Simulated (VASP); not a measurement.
These are PBE GGA, VASP's PBE PAW potentials (set 64) (plane waves; VASP) values and carry that method's errors.

VASP input:

File POSCAR:
```
ZrSi2
1.0
  1.8613151011  -7.2841677886   0.0000000000
  1.8613151011   7.2841677886   0.0000000000
  0.0000000000   0.0000000000   3.7194952768
Zr Si
2 4
Direct
  0.6040281264   0.3959718736   0.2500000000
  0.3959718736   0.6040281264   0.7500000000
  0.9461275738   0.0538724262   0.2500000000
  0.0538724262   0.9461275738   0.7500000000
  0.2492815638   0.7507184362   0.2500000000
  0.7507184362   0.2492815638   0.7500000000
```

KPOINTS:
```
Automatic mesh
0
Gamma
8 8 8
0 0 0
```

**INCAR**
```
! general
SYSTEM =ZrSi2
PREC   =Accurate
ENCUT  =400   ! plane-wave cut-off (eV)
LREAL  =.FALSE.
LASPH  =.TRUE.   ! aspherical one-centre terms

! electronic loop
EDIFF  =1E-6   ! SCF stop (eV)
NELM   =100   ! most electronic steps
ALGO   =Normal   ! blocked Davidson
LMAXMIX=4   ! l cut-off of mixed one-centre charges

! smearing
ISMEAR =1   ! Methfessel-Paxton
SIGMA  =0.1   ! width (eV)

! functional
GGA    =PE

! ions
IBRION =2   ! conjugate gradients
NSW    =60
ISIF   =3   ! ions, shape and volume
EDIFFG =-0.02   ! ionic stop

! output
LWAVE  =.FALSE.
LCHARG =.FALSE.
```

POTCAR, in this order: Zr_sv Si (PBE.64 set). Program: vasp_std.

### Question
Predict the energy per atom (σ→0), volume per atom, band gap (on the k-mesh).

### Answer

```json
{
 "energy per atom (σ→0)": "-7.118 eV/atom",
 "band gap (on the k-mesh)": "none (metal, semimetal or under 0.01 eV)",
 "volume_per_atom": "16.80 Å^3/atom"
}
```

**OSZICAR**
```
...
   7 F= -.42708681E+02 E0= -.42708766E+02  d E =-.185794E-02
       N       E                     dE             d eps       ncg     rms          rms(c)
DAV:   1    -0.427089718645E+02   -0.29108E-03   -0.28586E-02  5056   0.127E+00    0.765E-02
DAV:   2    -0.427089475990E+02    0.24266E-04   -0.10558E-03  6464   0.221E-01    0.383E-02
DAV:   3    -0.427089168689E+02    0.30730E-04   -0.13683E-04  6728   0.716E-02    0.100E-02
DAV:   4    -0.427089157971E+02    0.10718E-05   -0.19304E-05  6384   0.222E-02    0.721E-03
DAV:   5    -0.427089153482E+02    0.44886E-06   -0.20076E-06  4616   0.952E-03
   8 F= -.42708915E+02 E0= -.42708985E+02  d E =-.233898E-03
```

The compound is ZrSi2 in the sg63 structure. This run relaxes it. Symmetry was kept, so distortions that lower it aren't found.
